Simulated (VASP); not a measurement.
OSZICAR of a VASP run on Ba (bcc):

**OSZICAR**
```
       N       E                     dE             d eps       ncg     rms          rms(c)
DAV:   1     0.578962489266E+02    0.57896E+02   -0.44517E+03  1008   0.933E+02
DAV:   2     0.209940859847E+01   -0.55797E+02   -0.55249E+02  1241   0.151E+02
DAV:   3     0.404944477018E-01   -0.20589E+01   -0.20409E+01  1302   0.340E+01
DAV:   4     0.486055463534E-02   -0.35634E-01   -0.35619E-01  1513   0.385E+00
DAV:   5     0.447245346618E-02   -0.38810E-03   -0.38803E-03  1419   0.272E-01    0.194E+00
DAV:   6     0.612937312121E-02    0.16569E-02   -0.35899E-03  1325   0.732E-01    0.115E+00
DAV:   7     0.528252352899E-02   -0.84685E-03   -0.97667E-03  1110   0.128E+00    0.593E-02
DAV:   8     0.493062191822E-02   -0.35190E-03   -0.51259E-04  1319   0.236E-01    0.367E-02
DAV:   9     0.493030495363E-02   -0.31696E-06   -0.20148E-05  1438   0.376E-02    0.487E-03
DAV:  10     0.492874760698E-02   -0.15573E-05   -0.15171E-06  1410   0.130E-02    0.252E-03
DAV:  11     0.492857025995E-02   -0.17735E-06   -0.77763E-07  1147   0.107E-02    0.844E-04
DAV:  12     0.492859735277E-02    0.27093E-07   -0.46525E-08   653   0.212E-03
   1 F= 0.49285974E-02 E0= 0.46239965E-02  d E =0.913802E-03
```

Q: Which electronic solver shows in the log?

A: It is blocked Davidson (ALGO = Normal, or the opening steps of other solvers). The INCAR had ALGO = Normal.

Q: Can the final energy be trusted as converged?

A: The run converged. It stopped with EDIFF = 1E-7, NELM = 100 (rev-vdW-DF2, plane waves, VASP's PBE PAW potentials (set 64)).

The compound is Ba in the bcc structure. This cell is one point of a volume scan, at 0.94 of the reference volume.
